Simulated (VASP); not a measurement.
```xyz
2
Lattice="3.7300 -1.9098 -0.0027 3.7300 1.9098 -0.0027 2.7545 0.0000 3.1581" Properties=species:S:1:pos:R:3 pbc="T T T"
As     2.3196    -0.0250     0.7159
As     7.8950     0.0000     2.4368
```

These are PBE GGA, VASP's PBE PAW potentials (set 64) (plane waves; VASP 6.6.1) values and carry that method's errors. Run with 480 eV cut-off, 10×10×10 Γ-centred mesh, first-order Methfessel-Paxton smearing of 0.10 eV, potentials As.

### Question
Give the force on each atom (eV/Å).

### Answer

| atom | Fx | Fy | Fz |
|---|---|---|---|
| As1 | 0.000 | 0.109 | 0.002 |
| As2 | 0.000 | -0.109 | -0.002 |

### Question
Give the stress tensor in GPa (positive for a compressed cell).

### Answer

```
 0.07   0.49   0.03
 0.49   0.02   0.37
 0.03   0.37  -0.01
```
The pressure is its mean diagonal, 0.03 GPa.

The compound is As in the a7 structure. This cell was strained or had an atom moved on purpose.
